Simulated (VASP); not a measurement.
All values below come from modified Becke-Johnson potential (mBJ) with spin-orbit coupling, VASP's PBE PAW potentials (set 64) (plane waves; VASP).

The input files of a VASP run:

File KPOINTS_OPT:
```
k-points along high-symmetry lines
11
Line-mode
Reciprocal
  0.000000   0.000000   0.000000 ! GAMMA
  0.500000   0.000000   0.500000 ! X

  0.500000   0.000000   0.500000 ! X
  0.625000   0.250000   0.625000 ! U

  0.375000   0.375000   0.750000 ! K
  0.000000   0.000000   0.000000 ! GAMMA

  0.000000   0.000000   0.000000 ! GAMMA
  0.500000   0.500000   0.500000 ! L

  0.500000   0.500000   0.500000 ! L
  0.500000   0.250000   0.750000 ! W

  0.500000   0.250000   0.750000 ! W
  0.500000   0.000000   0.500000 ! X
```

KPOINTS:
```
Automatic mesh
0
gamma
  6 6 6
0 0 0
```

### INCAR
```
# general
SYSTEM     = AgCl
PREC       = Accurate
ENCUT      = 350
LREAL      = .FALSE.
LASPH      = .TRUE.

# electronic loop
EDIFF      = 1E-6
NELM       = 300
ALGO       = Normal
IMIX       = 1
AMIX       = 0.1
LMAXMIX    = 4
LMIXTAU    = .TRUE.

# smearing
ISMEAR     = 0
SIGMA      = 0.05

# functional
METAGGA    = MBJ
GGA_COMPAT = .FALSE.

# spin
MAGMOM     = 6*0
LSORBIT    = .TRUE.

# ions
ISIF       = 0

# output
LWAVE      = .FALSE.
LCHARG     = .FALSE.
```

File POSCAR:
```
AgCl
2.7945390
  0.0000000000   0.9999998565   0.9999998565
  0.9999998565   0.0000000000   0.9999998565
  0.9999998565   0.9999998565   0.0000000000
Ag Cl
1 1
Cartesian
  0.0000000000   0.0000000000   0.0000000000
  0.9999998565   0.9999998565   0.9999998565
```

POTCAR, in this order: Ag Cl (PBE.64 set). Program: vasp_ncl. Read from the step before: WAVECAR.

The resulting files:

OUTCAR:
```
 ion  position               nearest neighbor table
   1  0.000  0.000  0.000-   2 2.79   2 2.79   2 2.79   2 2.79   2 2.79   2 2.79
   2  0.500  0.500  0.500-   1 2.79   1 2.79   1 2.79   1 2.79   1 2.79   1 2.79
  LATTYP: Found a face centered cubic cell.
 ALAT       =     5.5890771978
 Subroutine PRICEL returns:
 Original cell was already a primitive cell.
 Subroutine GETGRP returns: Found 48 space group operations
The static configuration has the point symmetry O_h .
The dynamic configuration has the point symmetry O_h .
The overall configuration has the point symmetry O_h .
 Subroutine INISYM returns: Found 48 space group operations
 Subroutine IBZKPT returns following result:
 Found     16 irreducible k-points:

 Following reciprocal coordinates:
            Coordinates               Weight
  0.000000  0.000000  0.000000      1.000000
  0.166667  0.000000  0.000000      8.000000
  0.333333  0.000000  0.000000      8.000000
  0.500000  0.000000  0.000000      4.000000
  0.166667  0.166667  0.000000      6.000000
  0.333333  0.166667  0.000000     24.000000
  0.500000  0.166667  0.000000     24.000000
 -0.333333  0.166667  0.000000     24.000000
 -0.166667  0.166667  0.000000     12.000000
  0.333333  0.333333  0.000000      6.000000
  0.500000  0.333333  0.000000     24.000000
 -0.333333  0.333333  0.000000     12.000000
  0.500000  0.500000  0.000000      3.000000
  0.500000  0.333333  0.166667     24.000000
 -0.333333  0.333333  0.166667     24.000000
 -0.333333  0.500000  0.166667     12.000000
   k-points           NKPTS =     16   k-points in BZ     NKDIM =     16   number of bands    NBANDS=     26
   number of dos      NEDOS =    301   number of ions     NIONS =      2
   total plane-waves  NPLWV =  13824
   dimension x,y,z NGX =    24 NGY =   24 NGZ =   24
   dimension x,y,z NGXF=    48 NGYF=   48 NGZF=   48
   ions per type =               1   1
   PREC   = accura    normal or accurate (medium, high low for compatibility)
   ISTART =      1    job   : 0-new  1-cont  2-samecut
   ICHARG =      0    charge: 1-file 2-atom 10-const
   ISPIN  =      1    spin polarized calculation?
   LNONCOLLINEAR =      T non collinear calculations
   LSORBIT =      T    spin-orbit coupling
   INIWAV =      1    electr: 0-lowe 1-rand  2-diag
   ENCUT  =  350.0 eV  25.72 Ry    5.07 a.u.   6.03  6.03  6.03*2*pi/ulx,y,z
   NELM   =    300;   NELMIN=  2; NELMDL=  0     # of ELM steps
   EDIFF  = 0.1E-05   stopping-criterion for ELM
   LREAL  =      F    real-space projection
   NLSPLINE    = F    spline interpolate recip. space projectors
   LMAXMIX     =    4 max onsite mixed and CHGCAR
   VOSKOWN=      0    Vosko Wilk Nusair interpolation
   EDIFFG = 0.1E-04   stopping-criterion for IOM
   NSW    =      0    number of steps for IOM
   NBLOCK =      1;   KBLOCK =      1    inner block; outer block
   IBRION =     -1    ionic relax: 0-MD 1-quasi-New 2-CG
   NFREE  =      0    steps in history (QN), initial steepest desc. (CG)
   ISIF   =      0    stress and relaxation
   ISYM   =      2    0-nonsym 1-usesym 2-fastsym
   TEIN   =    0.0    initial temperature
   TEBEG  =    0.0;   TEEND  =   0.0 temperature during run
   SMASS  =  -3.00    Nose mass-parameter (am)
   PSTRESS=    0.0 pullay stress
   NELECT =      18.0000    total number of electrons
   EFERMI =   0.00;   METHOD = LEGACY
   ISMEAR =     0;   SIGMA  =   0.05  broadening in eV -4-tet -1-fermi 0-gaus
   IALGO  =     38    algorithm
   LDIAG  =      T    sub-space diagonalisation (order eigenvalues)
   IMIX   =      1    mixing-type and parameters
     AMIX     =   0.10;   BMIX     =  1.00
     AMIX_MAG =   0.40;   BMIX_MAG =  1.00
     AMIN     =   0.10
   METAGGA = MBJ    functional components
   VOSKOWN =     0    Vosko Wilk Nusair interpolation
...
```

OSZICAR:
```
...
DAV: 217     0.306516923680E+03    0.78683E+00   -0.25859E+01   866   0.469E+01    0.743E+01
DAV: 218     0.306255624205E+03   -0.26130E+00   -0.10014E+01   832   0.252E+01    0.109E+02
DAV: 219     0.305197417894E+03   -0.10582E+01   -0.56744E+00   884   0.229E+01    0.127E+02
DAV: 220     0.304946438435E+03   -0.25098E+00   -0.18964E+00   878   0.113E+01    0.129E+02
DAV: 221     0.305553856071E+03    0.60742E+00   -0.24262E+01   834   0.453E+01    0.537E+01
DAV: 222     0.304862339974E+03   -0.69152E+00   -0.38185E+00   832   0.186E+01    0.900E+01
DAV: 223     0.304800815842E+03   -0.61524E-01   -0.35901E+01   832   0.538E+01    0.137E+02
DAV: 224     0.305480716836E+03    0.67990E+00   -0.20697E+01   844   0.439E+01    0.303E+01
DAV: 225     0.305537052944E+03    0.56336E-01   -0.17164E+00   852   0.115E+01    0.267E+01
DAV: 226     0.304963662984E+03   -0.57339E+00   -0.40799E+00   852   0.207E+01    0.886E+01
DAV: 227    -0.105976664598E+04   -0.13647E+04   -0.12378E+04  1406   0.177E+03    0.414E+02
DAV: 228     0.260984265919E+03    0.13208E+04   -0.17888E+03  1040   0.381E+02    0.190E+02
DAV: 229     0.301786596761E+03    0.40802E+02   -0.66338E+02   902   0.188E+02    0.169E+02
DAV: 230     0.305098271733E+03    0.33117E+01   -0.16431E+02   924   0.118E+02    0.359E+01
DAV: 231     0.307105138010E+03    0.20069E+01   -0.39894E+01   856   0.511E+01    0.635E+01
DAV: 232     0.305551493840E+03   -0.15536E+01   -0.17319E+01   902   0.435E+01    0.776E+01
DAV: 233     0.306298404015E+03    0.74691E+00   -0.13514E+01   868   0.321E+01    0.336E+01
DAV: 234     0.306788988456E+03    0.49058E+00   -0.41585E+00   908   0.164E+01    0.367E+01
DAV: 235     0.305940546844E+03   -0.84844E+00   -0.32558E+00   880   0.182E+01    0.641E+01
DAV: 236     0.305206804026E+03   -0.73374E+00   -0.19887E+00   846   0.123E+01    0.941E+01
DAV: 237     0.304791316728E+03   -0.41549E+00   -0.73154E-01   878   0.702E+00    0.104E+02
DAV: 238     0.303303176207E+03   -0.14881E+01   -0.69832E+01   836   0.863E+01    0.193E+02
DAV: 239     0.304569417195E+03    0.12662E+01   -0.50192E+01   832   0.642E+01    0.125E+02
DAV: 240     0.304759912494E+03    0.19050E+00   -0.39189E+01   836   0.624E+01    0.106E+02
DAV: 241     0.300033139607E+03   -0.47268E+01   -0.29836E+01   844   0.596E+01    0.203E+02
DAV: 242     0.304781049531E+03    0.47479E+01   -0.87235E+01   836   0.883E+01    0.125E+02
DAV: 243     0.193604281628E+03   -0.11118E+03   -0.14575E+03   980   0.723E+02    0.399E+02
DAV: 244     0.300032777328E+03    0.10643E+03   -0.60772E+02   838   0.218E+02    0.128E+02
DAV: 245     0.306190582661E+03    0.61578E+01   -0.10345E+02   974   0.826E+01    0.630E+01
DAV: 246     0.304393713156E+03   -0.17969E+01   -0.47521E+01   832   0.448E+01    0.117E+02
DAV: 247     0.304877684006E+03    0.48397E+00   -0.15654E+01   868   0.266E+01    0.114E+02
DAV: 248     0.292851980438E+03   -0.12026E+02   -0.23085E+02   840   0.194E+02    0.352E+02
DAV: 249     0.305342524639E+03    0.12491E+02   -0.11799E+02   836   0.101E+02    0.135E+02
DAV: 250     0.304693888443E+03   -0.64864E+00   -0.47380E+00   838   0.277E+01    0.125E+02
DAV: 251     0.303265837586E+03   -0.14281E+01   -0.66909E+01   832   0.829E+01    0.161E+02
DAV: 252     0.304671114882E+03    0.14053E+01   -0.51510E+01   850   0.647E+01    0.149E+02
DAV: 253     0.304726860831E+03    0.55746E-01   -0.41588E+01   848   0.650E+01    0.905E+01
DAV: 254     0.297443932539E+03   -0.72829E+01   -0.47595E+01   860   0.774E+01    0.210E+02
DAV: 255     0.304872777581E+03    0.74288E+01   -0.10834E+02   836   0.984E+01    0.138E+02
DAV: 256     0.304390748444E+03   -0.48203E+00   -0.10929E+01   882   0.405E+01    0.131E+02
DAV: 257     0.304559808624E+03    0.16906E+00   -0.43969E+01   876   0.643E+01    0.876E+01
DAV: 258     0.214449172296E+03   -0.90111E+02   -0.67619E+02  1136   0.393E+02    0.182E+02
DAV: 259     0.296597511903E+03    0.82148E+02   -0.68440E+02   832   0.230E+02    0.415E+01
DAV: 260     0.305069290728E+03    0.84718E+01   -0.19628E+02   958   0.117E+02    0.171E+02
DAV: 261     0.305805398243E+03    0.73611E+00   -0.84084E+01   898   0.734E+01    0.142E+02
DAV: 262     0.306358082028E+03    0.55268E+00   -0.25412E+01   832   0.366E+01    0.519E+01
DAV: 263     0.305271342693E+03   -0.10867E+01   -0.12335E+01   900   0.291E+01    0.964E+01
DAV: 264     0.305235255974E+03   -0.36087E-01   -0.39884E+00   880   0.172E+01    0.122E+02
DAV: 265     0.304764654526E+03   -0.47060E+00   -0.15676E+00   832   0.985E+00    0.120E+02
DAV: 266     0.305078676781E+03    0.31402E+00   -0.23740E+01   858   0.446E+01    0.624E+01
DAV: 267     0.304381535070E+03   -0.69714E+00   -0.55841E+00   878   0.237E+01    0.106E+02
DAV: 268     0.304573989796E+03    0.19245E+00   -0.39787E+01   832   0.572E+01    0.132E+02
DAV: 269     0.305101970900E+03    0.52798E+00   -0.25293E+01   858   0.496E+01    0.528E+01
DAV: 270     0.304950427636E+03   -0.15154E+00   -0.38636E+00   858   0.185E+01    0.689E+01
DAV: 271     0.287744438551E+03   -0.17206E+02   -0.11268E+02   932   0.140E+02    0.267E+02
DAV: 272     0.305139807794E+03    0.17395E+02   -0.16621E+02   834   0.125E+02    0.112E+02
DAV: 273     0.304847130757E+03   -0.29268E+00   -0.17853E+01   890   0.564E+01    0.116E+02
DAV: 274     0.304552301157E+03   -0.29483E+00   -0.11597E+01   872   0.266E+01    0.134E+02
DAV: 275     0.305412261103E+03    0.85996E+00   -0.30702E+01   834   0.508E+01    0.563E+01
DAV: 276     0.304670895473E+03   -0.74137E+00   -0.51749E+00   866   0.211E+01    0.917E+01
DAV: 277     0.304698943200E+03    0.28048E-01   -0.35155E+01   844   0.522E+01    0.139E+02
DAV: 278     0.305419572807E+03    0.72063E+00   -0.20036E+01   842   0.426E+01    0.268E+01
DAV: 279     0.305445435594E+03    0.25863E-01   -0.13837E+00   856   0.970E+00    0.209E+01
DAV: 280     0.305137866719E+03   -0.30757E+00   -0.27135E+00   868   0.165E+01    0.716E+01
DAV: 281     0.284604667005E+03   -0.20533E+02   -0.13116E+02   928   0.151E+02    0.271E+02
DAV: 282     0.305192356890E+03    0.20588E+02   -0.18531E+02   836   0.129E+02    0.108E+02
DAV: 283     0.305273074406E+03    0.80718E-01   -0.21689E+01   898   0.636E+01    0.114E+02
DAV: 284     0.304649807725E+03   -0.62327E+00   -0.15271E+01   854   0.295E+01    0.137E+02
DAV: 285     0.305142294978E+03    0.49249E+00   -0.48304E+01   858   0.668E+01    0.998E+01
DAV: 286     0.287902720276E+03   -0.17240E+02   -0.10732E+02   956   0.129E+02    0.245E+02
DAV: 287     0.305484657136E+03    0.17582E+02   -0.16522E+02   834   0.122E+02    0.114E+02
DAV: 288     0.305241206762E+03   -0.24345E+00   -0.16112E+01   878   0.564E+01    0.119E+02
DAV: 289     0.304774621490E+03   -0.46659E+00   -0.10656E+01   866   0.253E+01    0.135E+02
DAV: 290     0.305626798530E+03    0.85218E+00   -0.30180E+01   846   0.504E+01    0.547E+01
DAV: 291     0.304928076662E+03   -0.69872E+00   -0.48871E+00   858   0.205E+01    0.891E+01
DAV: 292    -0.641369340787E+06   -0.64167E+06   -0.64142E+06  1362   0.352E+03    0.201E+03
DAV: 293     0.242804004572E+03    0.64161E+06   -0.73580E+03  1172   0.744E+02    0.491E+02
DAV: 294     0.304958685839E+03    0.62155E+02   -0.17320E+03  1302   0.208E+02    0.201E+02
DAV: 295     0.307404100124E+03    0.24454E+01   -0.19811E+02   942   0.917E+01    0.219E+02
DAV: 296     0.305942180421E+03   -0.14619E+01   -0.40073E+01   872   0.704E+01    0.730E+01
DAV: 297     0.303482943969E+03   -0.24592E+01   -0.23749E+01   864   0.510E+01    0.883E+01
DAV: 298     0.306268419540E+03    0.27855E+01   -0.47479E+01   884   0.685E+01    0.199E+02
DAV: 299     0.304831060546E+03   -0.14374E+01   -0.49894E+00   890   0.270E+01    0.205E+02
DAV: 300     0.305310834534E+03    0.47977E+00   -0.29081E+00   848   0.145E+01
   1 F= 0.30531083E+03 E0= 0.30531083E+03  d E =-.107919E-11  mag=     0.0000    -0.0000    -0.0000
       N       E                     dE             ncg
       N       E                     dE             ncg
       N       E                     dE             ncg
       N       E                     dE             ncg
       N       E                     dE             ncg
```

File OUTCAR:
```
------------------------ aborting loop EDIFF was not reached (unconverged)  ----------------------------
  volume of cell :       43.65
      direct lattice vectors                 reciprocal lattice vectors
     0.000000000  2.794538599  2.794538599    -0.178920413  0.178920413  0.178920413
     2.794538599  0.000000000  2.794538599     0.178920413 -0.178920413  0.178920413
     2.794538599  2.794538599  0.000000000     0.178920413  0.178920413 -0.178920413
  FREE ENERGIE OF THE ION-ELECTRON SYSTEM (eV)
  ---------------------------------------------------
  free  energy   TOTEN  =       305.3108345336 eV

  energy  without entropy=      305.3108345336  energy(sigma->0) =      305.31083453

     CMBJ =    1.0000

     CMBJA=   -0.0120

     CMBJB=    1.0230

     CMBJE=    0.5000

    CMBJ =    2.0000

 Ion:    1  E_soc:     -0.0257997

 Ion:    2  E_soc:     -0.0200821
```
(Selected blocks of OUTCAR.)

**stdout**
```
...
 WARNING: Sub-Space-Matrix is not hermitian in DAV            6
  1.938630416753541E-005
DAV: 294     0.304958685839E+03    0.62155E+02   -0.17320E+03  1302   0.208E+02    0.201E+02
DAV: 295     0.307404100124E+03    0.24454E+01   -0.19811E+02   942   0.917E+01    0.219E+02
DAV: 296     0.305942180421E+03   -0.14619E+01   -0.40073E+01   872   0.704E+01    0.730E+01
DAV: 297     0.303482943969E+03   -0.24592E+01   -0.23749E+01   864   0.510E+01    0.883E+01
DAV: 298     0.306268419540E+03    0.27855E+01   -0.47479E+01   884   0.685E+01    0.199E+02
DAV: 299     0.304831060546E+03   -0.14374E+01   -0.49894E+00   890   0.270E+01    0.205E+02
DAV: 300     0.305310834534E+03    0.47977E+00   -0.29081E+00   848   0.145E+01

 -----------------------------------------------------------------------------
|                                                                             |
|           W    W    AA    RRRRR   N    N  II  N    N   GGGG   !!!           |
|           W    W   A  A   R    R  NN   N  II  NN   N  G    G  !!!           |
|           W    W  A    A  R    R  N N  N  II  N N  N  G       !!!           |
|           W WW W  AAAAAA  RRRRR   N  N N  II  N  N N  G  GGG   !            |
|           WW  WW  A    A  R   R   N   NN  II  N   NN  G    G                |
|           W    W  A    A  R    R  N    N  II  N    N   GGGG   !!!           |
|                                                                             |
|     The electronic self-consistency was not achieved in the given           |
|     number of steps (NELM). The forces and other quantities evaluated       |
|     might not be reliable so examine the results carefully. If you find     |
|     spurious results, we suggest increasing NELM, if you were close to      |
|     convergence or switching to a different ALGO or adjusting the           |
|     density mixing parameters otherwise.                                    |
|                                                                             |
 -----------------------------------------------------------------------------

   1 F= 0.30531083E+03 E0= 0.30531083E+03  d E =-.107919E-11  mag=     0.0000    -0.0000    -0.0000
 Start KPOINTS_OPT (optional k-point list driver)
k-point batch [1-16\66]
       N       E                     dE             ncg
k-point batch [17-32\66]
       N       E                     dE             ncg
k-point batch [33-48\66]
       N       E                     dE             ncg
k-point batch [49-64\66]
       N       E                     dE             ncg
k-point batch [65-66\66]
       N       E                     dE             ncg
```

The run did not converge; its last values are not results.

mBJ is a potential without an energy functional, so even a converged run would give only levels, not energies. Here the levels are unconverged too.

The compound is AgCl in the rock salt structure. It was relaxed first. The cell's shape comes from a PBE relaxation.
